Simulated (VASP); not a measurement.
```
PbTiO3
1.0
    3.88117     0.00000     0.00000
    0.00000     3.88117     0.00000
    0.00000     0.00000     4.15985
Pb Ti O
1 1 3
Direct
  0.00000   0.00000   0.00038
  0.50000   0.50000   0.53763
  0.50000   0.50000   0.11010
  0.50000   0.00000   0.61654
  0.00000   0.50000   0.61654
```

Computed with PBEsol GGA with spin-orbit coupling, VASP's PBE PAW potentials (set 64) (plane waves; VASP). Settings: 520 eV cut-off, 5×5×5 Γ-centred mesh, Gaussian smearing of 0.050 eV, potentials Pb_d Ti_sv O.

Task: Give the energies of bands 38 to 51 at the high-symmetry points, in eV from the valence-band maximum.

Result: 
```csv
band,Γ,X,M,Z,R,A
38,-1.99,-2.20,-2.89,-2.13,-2.95,-4.07
39,-1.85,-2.18,-2.20,-1.37,-2.08,-0.82
40,-1.85,-2.18,-2.20,-1.37,-2.08,-0.82
41,-1.50,-1.78,-1.81,-1.29,-1.13,-0.81
42,-1.50,-1.78,-1.81,-1.29,-1.13,-0.81
43,-1.44,0.00,-0.59,-0.47,-0.88,-0.61
44,-1.44,0.00,-0.59,-0.47,-0.88,-0.61
45,1.64,2.67,3.02,1.63,2.95,3.20
46,1.64,2.67,3.02,1.63,2.95,3.20
47,2.71,2.86,3.31,2.43,3.59,3.37
48,2.71,2.86,3.31,2.43,3.59,3.37
49,2.76,3.20,3.34,3.55,3.61,3.67
50,2.76,3.20,3.34,3.55,3.61,3.67
51,4.18,3.36,3.80,3.57,4.16,5.66
```

The gap is indirect, 1.63 eV, from the valence maximum at X to the conduction minimum at Z.

The structure comes from a measured TiPbO3 entry (P4mm) of the Crystallography Open Database, whose conditions weren't checked. It was relaxed first.
